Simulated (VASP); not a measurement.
Data:

```
CELL_PARAMETERS angstrom
      0.00000     3.31607     3.31607
      3.31607     0.00000     3.31607
      3.31607     3.31607     0.00000
ATOMIC_POSITIONS crystal
  Sn 0.00000 0.00000 0.00000
  Sn 0.25000 0.25000 0.25000
```

All values below come from optB88-vdW, VASP's PBE PAW potentials (set 64) (plane waves; VASP). Run without spin–orbit coupling, with 520 eV cut-off, Gaussian smearing of 0.050 eV, potentials Sn_d.

Q: Give the energies of bands 12 to 17 at the high-symmetry points, in eV from the Fermi level.

A: 
```
band      Γ      X      U      L      W
----  -----  -----  -----  -----  -----
12    -1.24  -7.34  -6.88  -6.09  -7.29
13     0.12  -2.23  -3.05  -0.99  -2.74
14     0.12  -2.23  -1.90  -0.99  -2.74
15     0.12   0.90   1.13  -0.18   3.20
16     2.15   0.90   3.25   3.22   3.20
17     2.15   7.25   5.45   3.22   4.04
```

It has no gap at this level: it comes out as a metal or semimetal. Spin–orbit coupling, left out here, would split the threefold level at Γ just above the Fermi level.

The compound is Sn in the diamond structure, grey tin, stable below 13 °C. It was relaxed first, which changed the volume by +7 %.
